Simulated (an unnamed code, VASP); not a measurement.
**Cross-check of CeO2 (void in CeO2) between VASP and the unnamed code**

Aim: how closely do two programs agree when they are given the same cell, functional and k mesh? Of the first pair: The structure shown is the start of the unnamed-code relaxation below; VASP solves that cell, so the two are compared at the walk's first step.

Method: plane waves, with VASP 6.6.1 beside it; PBE, in the unnamed code.

## (1) Set-up

The cell holds 87 atoms: 29 Ce and 58 O. Cell: a = 10.822 Å, b = 10.822 Å, c = 10.822 Å, α = 90.0°, β = 90.0°, γ = 90.0°. It derives from CeO2 (fluorite-type), repeated 2×2×2. Fluorite-type CeO2 (a = 5.411 A), 2 x 2 x 2 conventional cells, the 3 Ce, 6 O nearest the centre removed; (so at first; earlier steps may have moved the atoms), displaced by a Gaussian of 0.02 A. Nearest the centre at fractional (0.533, 0.518, 0.506): O44 at 2.65 Å, O31 at 2.72 Å, Ce27 at 3.62 Å, Ce29 at 3.68 Å, Ce24 at 3.74 Å, Ce26 at 3.74 Å, Ce22 at 3.95 Å, Ce16 at 3.96 Å.

## (2) the unnamed code: relaxation, PBE

The unnamed code runs on its default PAW (the set named soft_2) files.

The two programs are compared at the cell with which this relaxation starts, whose forces are those of its first step.

The input, input.yaml:

```yaml
crystal:
  lattice:
    - [10.822, 0.0, 0.0]
    - [0.0, 10.822, 0.0]
    - [0.0, 0.0, 10.822]
  atoms:
    - { symbol: Ce, position: [0.99853, 0.99892, 0.00189] }
    - { symbol: O, position: [0.12576, 0.12214, 0.12541] }
    - { symbol: O, position: [0.3732, 0.37435, 0.37479] }
    - { symbol: Ce, position: [0.00639, 0.24975, 0.24714] }
    - { symbol: O, position: [0.12955, 0.37459, 0.37666] }
    - { symbol: O, position: [0.37113, 0.12246, 0.12517] }
    - { symbol: Ce, position: [0.2509, 0.99836, 0.2514] }
    - { symbol: O, position: [0.37719, 0.12707, 0.37342] }
    - { symbol: O, position: [0.12041, 0.37789, 0.12047] }
    - { symbol: Ce, position: [0.24746, 0.24891, 0.00195] }
    - { symbol: O, position: [0.37632, 0.37166, 0.12674] }
    - { symbol: O, position: [0.1225, 0.1221, 0.3736] }
    - { symbol: Ce, position: [0.00304, 0.99939, 0.50181] }
    - { symbol: O, position: [0.12546, 0.1256, 0.62703] }
    - { symbol: O, position: [0.37372, 0.37346, 0.87582] }
    - { symbol: Ce, position: [0.00203, 0.25025, 0.74946] }
    - { symbol: O, position: [0.12418, 0.37439, 0.87508] }
    - { symbol: O, position: [0.37341, 0.12316, 0.62492] }
    - { symbol: Ce, position: [0.25027, 0.00205, 0.75481] }
    - { symbol: O, position: [0.37472, 0.12548, 0.87573] }
    - { symbol: O, position: [0.12535, 0.37815, 0.62573] }
    - { symbol: Ce, position: [0.24833, 0.25255, 0.5013] }
    - { symbol: O, position: [0.37689, 0.37489, 0.62917] }
    - { symbol: O, position: [0.12538, 0.12537, 0.87603] }
    - { symbol: Ce, position: [0.00063, 0.50008, 0.99757] }
    - { symbol: O, position: [0.12539, 0.62469, 0.12813] }
    - { symbol: O, position: [0.37523, 0.87485, 0.37363] }
    - { symbol: Ce, position: [0.00461, 0.75151, 0.2516] }
    - { symbol: O, position: [0.12475, 0.87217, 0.37733] }
    - { symbol: O, position: [0.3749, 0.62455, 0.12393] }
    - { symbol: Ce, position: [0.25348, 0.49982, 0.2516] }
    - { symbol: O, position: [0.12734, 0.8748, 0.12801] }
    - { symbol: Ce, position: [0.24965, 0.7501, 0.0005] }
    - { symbol: O, position: [0.37702, 0.87522, 0.12913] }
    - { symbol: O, position: [0.13019, 0.62485, 0.37942] }
    - { symbol: Ce, position: [0.99955, 0.49951, 0.49927] }
    - { symbol: O, position: [0.12723, 0.62462, 0.62287] }
    - { symbol: O, position: [0.37219, 0.87569, 0.87433] }
    - { symbol: Ce, position: [0.00027, 0.74766, 0.74786] }
    - { symbol: O, position: [0.12597, 0.87209, 0.87359] }
    - { symbol: Ce, position: [0.249, 0.5017, 0.74921] }
    - { symbol: O, position: [0.37343, 0.62594, 0.87501] }
    - { symbol: O, position: [0.12744, 0.87359, 0.62716] }
    - { symbol: Ce, position: [0.25186, 0.75107, 0.4975] }
    - { symbol: O, position: [0.3755, 0.87667, 0.62378] }
    - { symbol: O, position: [0.12583, 0.62417, 0.87576] }
    - { symbol: Ce, position: [0.50054, 0.00236, 0.99888] }
    - { symbol: O, position: [0.62753, 0.12615, 0.12611] }
    - { symbol: O, position: [0.87735, 0.37414, 0.37293] }
    - { symbol: Ce, position: [0.49939, 0.24962, 0.24985] }
    - { symbol: O, position: [0.87359, 0.12124, 0.12457] }
    - { symbol: Ce, position: [0.75066, 0.00171, 0.25107] }
    - { symbol: O, position: [0.87193, 0.12591, 0.37189] }
    - { symbol: O, position: [0.62295, 0.37304, 0.12546] }
    - { symbol: Ce, position: [0.75018, 0.25051, 0.99797] }
    - { symbol: O, position: [0.87238, 0.37483, 0.12506] }
    - { symbol: O, position: [0.6251, 0.1262, 0.37382] }
    - { symbol: Ce, position: [0.4987, 0.0008, 0.49878] }
    - { symbol: O, position: [0.62569, 0.12526, 0.62537] }
    - { symbol: O, position: [0.87722, 0.37501, 0.87542] }
    - { symbol: Ce, position: [0.49888, 0.24765, 0.74852] }
    - { symbol: O, position: [0.62607, 0.37301, 0.871] }
    - { symbol: O, position: [0.87326, 0.12879, 0.62423] }
    - { symbol: Ce, position: [0.74971, 0.99612, 0.75505] }
    - { symbol: O, position: [0.87426, 0.12232, 0.87524] }
    - { symbol: Ce, position: [0.7485, 0.24802, 0.50014] }
    - { symbol: O, position: [0.8737, 0.37523, 0.62361] }
    - { symbol: O, position: [0.62468, 0.12456, 0.87758] }
    - { symbol: Ce, position: [0.5013, 0.49955, 0.9995] }
    - { symbol: O, position: [0.62351, 0.62521, 0.12846] }
    - { symbol: O, position: [0.87685, 0.87513, 0.37239] }
    - { symbol: Ce, position: [0.49901, 0.74864, 0.25091] }
    - { symbol: O, position: [0.62675, 0.87663, 0.37624] }
    - { symbol: O, position: [0.87558, 0.62568, 0.12153] }
    - { symbol: Ce, position: [0.74854, 0.5044, 0.25031] }
    - { symbol: O, position: [0.87598, 0.6242, 0.3763] }
    - { symbol: O, position: [0.62333, 0.87485, 0.12516] }
    - { symbol: Ce, position: [0.74591, 0.74859, 0.99783] }
    - { symbol: O, position: [0.87621, 0.87401, 0.12861] }
    - { symbol: O, position: [0.87399, 0.87732, 0.87526] }
    - { symbol: Ce, position: [0.49667, 0.75113, 0.75093] }
    - { symbol: O, position: [0.62375, 0.87476, 0.87391] }
    - { symbol: O, position: [0.87901, 0.62176, 0.62588] }
    - { symbol: O, position: [0.87465, 0.62453, 0.87582] }
    - { symbol: O, position: [0.62649, 0.87403, 0.62332] }
    - { symbol: O, position: [0.87689, 0.87518, 0.62613] }
    - { symbol: O, position: [0.62234, 0.6263, 0.87567] }
kpoints:
  mp_grid: { grid: [1, 1, 1] }
hamiltonian:
  xc: pbe
scf:
  occupations: { method: gaussian, width: 0.025 }
output:
  forces: true
relax:
  f_tol: 0.05
  max_steps: 194
  cell: {}
```

Run with:

```
$ dft run input.yaml --threads 4 --pin off --max-ram 8192MiB --backend cpu --events-out ev --progress --plain --runs-dir out
```

Numbers of over 12 decimals in the logs are rounded to 6 here.

The program printed:

```text
band count auto-derived: 596 (N_el = 696.0; filled up to band 348; 435 by the electrons, moments and atoms)
Engine: dft, aarch64-unknown-linux-gnu
Pseudopotentials: kind: paw
Pseudopotential: Ce, paw, valence charge 12, recommended cutoff 420 eV (normal), Ce.paw
Pseudopotential: O, paw, valence charge 6, recommended cutoff 420 eV (normal), O.paw
Functional definition: PBE
  parameter kappa = 0.804
  parameter beta = 0.066725
  exchange = pbe_x(kappa = kappa, mu = beta*pi^2/3)
  correlation = pbe_c(beta = beta)
Crystal: 87 atoms, lattice volume = 1267.426 Å³
Basis set: ecut = 420 eV, 24837 PW (Γ), exchange–correlation on 150×150×150 points (8 copies of the dense FFT grid, shifted against one another)
Bands: 596, of which v1, the nominal top of the filled ones, is band 348 counted from 1 (347 counted from 0)
Symmetry: 1 space group operations
Space group: P1 (ITA 1), of the structure as read, at distance tolerance 1.1e-4 Å
k-points: 1
Non-local potential: Ce, projectors of the file, l = 0: 3, l = 1: 2, l = 2: 2, l = 3: 3
Non-local potential: O, projectors of the file, l = 0: 2, l = 1: 2, l = 2: 1
PAW form: soft (Blöchl's): semilocal exchange-correlation on the pseudo side does not see the compensation charge
PAW one-centre angular grid: Ce, 590 points (default); XC on 64 Gauss nodes
PAW one-centre angular grid: O, 110 points (default); XC on 64 Gauss nodes
Initial density: superposition of atomic densities (neutral atoms: chi_scale 0, normalization atom), corrected by the library's trained network
Initial wavefunctions: pseudopotential atomic-orbital guess
Functional: x = pbe(κ = 0.804, μ = 0.219515), c = pbe(β = 0.066725)
SCF iter   1: F=—  HF=-223740.094936 eV  |F-HF|=—  |Δ(HF+E_count)|=         —  Δρ=1.36e-2  dr2=6.25e0  ethr=1.77e-3  ⟨swp⟩=6.0  Hψ=2466  notcnv=0  defer=2
preconditioner: auto → Resta (q_TF=auto, 2.469 Å⁻¹)  ε∞=6.9  [insulator: Δε(μ)=0.425 eV  Ē_g=10.873 eV  σ=0.025 eV  W_gap=1.00  n_scr=340 (ndim 8)  ℏωp=26.3 eV  f_vac=0.081  D(μ)=0.00/eV (n_scr^D=0)  ε∞_Penn≈6.9]
SCF iter   2: F=—  HF=-223747.726351 eV  |F-HF|=—  |Δ(HF+E_count)|=    7.63e0  Δρ=2.09e-1  dr2=1.01e3  ethr=8.98e-4  ⟨swp⟩=3.0  Hψ=1054  notcnv=0  defer=238  recentre
preconditioner: auto → LDOS  [insulator: Δε(μ)=0.031 eV  Ē_g=10.819 eV  σ=0.025 eV  W_gap=0.62  n_scr=340 (ndim 8)  ℏωp=26.3 eV  f_vac=0.083  D(μ)=85.57/eV (n_scr^D=924)  ε∞_Penn≈6.9  β→1.0]
SCF iter   3: F=—  HF=-223740.042263 eV  |F-HF|=—  |Δ(HF+E_count)|=    7.68e0  Δρ=1.29e-2  dr2=5.70e0  ethr=8.98e-4  ⟨swp⟩=5.0  Hψ=1485  notcnv=0  defer=189
SCF iter   4: F=—  HF=-223739.915849 eV  |F-HF|=—  |Δ(HF+E_count)|=   1.26e-1  Δρ=1.12e-2  dr2=4.34e0  ethr=8.20e-4  ⟨swp⟩=2.0  Hψ=697  notcnv=0  defer=232
SCF iter   5: F=—  HF=-223739.767192 eV  |F-HF|=—  |Δ(HF+E_count)|=   1.49e-1  Δρ=2.09e-2  dr2=8.92e0  ethr=6.24e-4  ⟨swp⟩=6.0  Hψ=399  notcnv=0  defer=235
SCF iter   6: F=—  HF=-223739.896875 eV  |F-HF|=—  |Δ(HF+E_count)|=   1.30e-1  Δρ=2.56e-2  dr2=1.46e1  ethr=6.24e-4  ⟨swp⟩=3.0  Hψ=710  notcnv=0  defer=218
SCF iter   7: F=—  HF=-223739.891777 eV  |F-HF|=—  |Δ(HF+E_count)|=   5.10e-3  Δρ=2.34e-2  dr2=1.31e1  ethr=6.24e-4  ⟨swp⟩=6.0  Hψ=420  notcnv=0  defer=218
SCF iter   8: F=—  HF=-223739.746575 eV  |F-HF|=—  |Δ(HF+E_count)|=   1.45e-1  Δρ=1.47e-2  dr2=5.04e0  ethr=6.24e-4  ⟨swp⟩=3.0  Hψ=721  notcnv=0  defer=211
SCF iter   9: F=—  HF=-223739.750805 eV  |F-HF|=—  |Δ(HF+E_count)|=   4.23e-3  Δρ=8.38e-3  dr2=2.02e0  ethr=6.24e-4  ⟨swp⟩=6.0  Hψ=433  notcnv=0  defer=211
SCF iter  10: F=—  HF=-223739.730641 eV  |F-HF|=—  |Δ(HF+E_count)|=   2.02e-2  Δρ=7.09e-3  dr2=1.37e0  ethr=2.91e-4  ⟨swp⟩=2.0  Hψ=708  notcnv=0  defer=215
SCF iter  11: F=—  HF=-223739.726403 eV  |F-HF|=—  |Δ(HF+E_count)|=   4.24e-3  Δρ=8.44e-3  dr2=1.79e0  ethr=1.97e-4  ⟨swp⟩=6.0  Hψ=751  notcnv=0  defer=217
SCF iter  12: F=—  HF=-223739.714470 eV  |F-HF|=—  |Δ(HF+E_count)|=   1.19e-2  Δρ=2.82e-3  dr2=1.90e-1  ethr=1.97e-4  ⟨swp⟩=1.0  Hψ=378  notcnv=0  defer=217
SCF iter  13: F=—  HF=-223739.712986 eV  |F-HF|=—  |Δ(HF+E_count)|=   1.48e-3  Δρ=8.96e-4  dr2=1.84e-2  ethr=2.73e-5  ⟨swp⟩=4.0  Hψ=418  notcnv=0  defer=218
SCF iter  14: F=—  HF=-223739.712643 eV  |F-HF|=—  |Δ(HF+E_count)|=   3.43e-4  Δρ=1.20e-3  dr2=3.40e-2  ethr=2.64e-6  ⟨swp⟩=2.0  Hψ=379  notcnv=0  defer=218
SCF iter  15: F=—  HF=-223739.712161 eV  |F-HF|=—  |Δ(HF+E_count)|=   4.82e-4  Δρ=5.86e-4  dr2=8.33e-3  ethr=2.64e-6  ⟨swp⟩=5.0  Hψ=417  notcnv=0  defer=218
SCF iter  16: F=—  HF=-223739.712035 eV  |F-HF|=—  |Δ(HF+E_count)|=   1.26e-4  Δρ=8.19e-4  dr2=1.75e-2  ethr=1.20e-6  ⟨swp⟩=1.0  Hψ=686  notcnv=0  defer=220
SCF iter  17: F=—  HF=-223739.711900 eV  |F-HF|=—  |Δ(HF+E_count)|=   1.35e-4  Δρ=4.18e-4  dr2=4.19e-3  ethr=1.20e-6  ⟨swp⟩=2.0  Hψ=688  notcnv=0  defer=220
[...]
atom  70  O     -0.00001418     0.00042184    -0.00424882
  atom  71  O      0.00120632    -0.00058803     0.00269597
  atom  72  Ce     0.00822405     0.00066679     0.00421283
  atom  73  O     -0.00003818     0.00260945     0.00226073
  atom  74  O      0.00460480     0.00392167    -0.00394912
  atom  75  Ce    -0.00524559     0.00262048     0.00207915
  atom  76  O      0.00596740     0.00329846     0.00093687
  atom  77  O      0.00164313     0.00075861    -0.00247932
  atom  78  Ce    -0.00524618    -0.00445915     0.00203020
  atom  79  O      0.00234263    -0.00020863    -0.00224700
  atom  80  O      0.00195027     0.00116823    -0.00006222
  atom  81  Ce     0.00513871    -0.00345951    -0.00182124
  atom  82  O      0.00205033     0.00184329     0.00163603
  atom  83  O      0.00269669     0.00078768     0.00667844
  atom  84  O      0.00163644    -0.00163152    -0.00302059
  atom  85  O      0.00085887     0.00241617    -0.00071024
  atom  86  O      0.00161360    -0.00182639    -0.00104583
  atom  87  O      0.00006857    -0.00249950     0.00162427
  max |Σ_I F_I| component: 5.03e-6 eV/Å
--- Stress (GPa, compression-positive) ---
        0.005195       0.004291       0.007645
        0.004291       0.001129      -0.003019
        0.007645      -0.003019      -0.000101
  P = ⅓ Tr σ = 0.0021 GPa (0.021 kbar)
--- Relaxed structure (18 steps of the walk, 18 accepted, 2 SCFs on fresh bases) ---
  F+E_penalty+E_count = -223751.29916939 eV   max|allowed force component| = 8.315e-3 eV/Å   (the final SCF, on the basis selected at the relaxed cell)
  cell:  # Å, volume = 1316.8696 Å³
    - [10.954441, -0.020399, -0.069594]
    - [-0.020399, 10.961380, 0.053411]
    - [-0.069594, 0.053411, 10.967726]
  atoms:
    - { symbol: Ce, position: [0.990742, 1.000350, -0.000478172] }
    - { symbol: O, position: [0.116269, 0.120607, 0.124938] }
    - { symbol: O, position: [0.364453, 0.362565, 0.360307] }
    - { symbol: Ce, position: [-0.0048521, 0.242401, 0.245229] }
    - { symbol: O, position: [0.110633, 0.368299, 0.367945] }
    - { symbol: O, position: [0.363612, 0.124545, 0.125171] }
    - { symbol: Ce, position: [0.240087, 0.996473, 0.253500] }
    - { symbol: O, position: [0.371909, 0.108047, 0.375714] }
    - { symbol: O, position: [0.119372, 0.368634, 0.118885] }
    - { symbol: Ce, position: [0.240190, 0.250203, -0.00356207] }
    - { symbol: O, position: [0.368324, 0.373541, 0.116100] }
    - { symbol: O, position: [0.122207, 0.119736, 0.371656] }
    - { symbol: Ce, position: [-0.00865614, 0.990381, 0.501224] }
    - { symbol: O, position: [0.122200, 0.126543, 0.624481] }
    - { symbol: O, position: [0.365982, 0.379194, 0.875997] }
    - { symbol: Ce, position: [-0.00807042, 0.253684, 0.748805] }
    - { symbol: O, position: [0.122089, 0.377388, 0.866272] }
    - { symbol: O, position: [0.371978, 0.122355, 0.626833] }
    - { symbol: Ce, position: [0.240741, 0.00412971, 0.749991] }
    - { symbol: O, position: [0.366223, 0.128454, 0.875645] }
    - { symbol: O, position: [0.128706, 0.377745, 0.616388] }
    - { symbol: Ce, position: [0.253002, 0.249746, 0.502042] }
    - { symbol: O, position: [0.373660, 0.363916, 0.635084] }
    - { symbol: O, position: [0.115966, 0.127180, 0.875044] }
    - { symbol: Ce, position: [-0.00807435, 0.500953, 0.983807] }
    - { symbol: O, position: [0.120558, 0.620353, 0.121953] }
    - { symbol: O, position: [0.369865, 0.843218, 0.379881] }
    - { symbol: Ce, position: [-0.00589904, 0.752343, 0.251584] }
    - { symbol: O, position: [0.121427, 0.869265, 0.382294] }
    - { symbol: O, position: [0.372585, 0.626191, 0.150322] }
    - { symbol: Ce, position: [0.240396, 0.486648, 0.241292] }
    - { symbol: O, position: [0.119881, 0.871997, 0.130987] }
    - { symbol: Ce, position: [0.240766, 0.746552, 0.00452523] }
    - { symbol: O, position: [0.371000, 0.878390, 0.126426] }
    - { symbol: O, position: [0.156703, 0.614025, 0.378954] }
    - { symbol: Ce, position: [1.002481, 0.489602, 0.491293] }
    - { symbol: O, position: [0.357708, 0.637466, 0.637861] }
[...]
- { symbol: Ce, position: [-0.00805682, 0.758186, 0.758150] }
[...]
- { symbol: Ce, position: [0.249742, 0.498447, 0.747709] }
[...]
- { symbol: Ce, position: [0.236950, 0.751948, 0.514958] }
[...]
- { symbol: Ce, position: [0.495613, 0.00395643, 0.997702] }
[...]
- { symbol: Ce, position: [0.484786, 0.241986, 0.242665] }
[...]
- { symbol: Ce, position: [0.747674, -0.00153663, 0.249499] }
[...]
- { symbol: Ce, position: [0.744592, 0.251848, 0.992180] }
[...]
- { symbol: Ce, position: [0.496651, -0.00324486, 0.505569] }
[...]
- { symbol: Ce, position: [0.486669, 0.250715, 0.758562] }
[...]
- { symbol: Ce, position: [0.743269, 0.996734, 0.747246] }
[...]
- { symbol: Ce, position: [0.762049, 0.238286, 0.501360] }
[...]
- { symbol: Ce, position: [0.497562, 0.501061, 1.003403] }
[...]
- { symbol: Ce, position: [0.498815, 0.770541, 0.240449] }
[...]
- { symbol: Ce, position: [0.767362, 0.501554, 0.233694] }
[...]
- { symbol: Ce, position: [0.745204, 0.748544, 0.993525] }
    - { symbol: O, position: [0.869127, 0.873020, 0.121670] }
    - { symbol: O, position: [0.864742, 0.879338, 0.878301] }
    - { symbol: Ce, position: [0.485264, 0.758687, 0.761868] }
    - { symbol: O, position: [0.616725, 0.877946, 0.875488] }
    - { symbol: O, position: [1.086300, 0.626894, 0.619913] }
    - { symbol: O, position: [0.878154, 0.636799, 0.872213] }
    - { symbol: O, position: [0.603731, 0.885058, 0.635588] }
    - { symbol: O, position: [0.877838, 0.876939, 0.636058] }
    - { symbol: O, position: [0.604764, 0.637095, 0.890195] }
```

The job ended after 11 min (4 threads of Arm Neoverse V2, shared host).

In the SCF lines HF is the Harris–Foulkes energy and dr2 the Hartree energy of the density residual, in eV; the loop may stop once dr2 is under the threshold and the program's other checks hold. Hψ counts applications of the Hamiltonian.

(Part 1 of 2 ends here.)

[Lines on the potential files, build, host, timing and source positions are cut from VASP's logs without a mark.]

[Logs are printed without paths, hosts, clocks, repeated set-up lines and the standing remarks that a program may print on its own settings, such as how far it seeks lower states.]

[Hosts, paths, dates, database ids (printed as entryN), source tags and the programs' standing remarks are cut or masked in the printed files.]

[VASP runs that did not converge can be left out without a line of their own.]
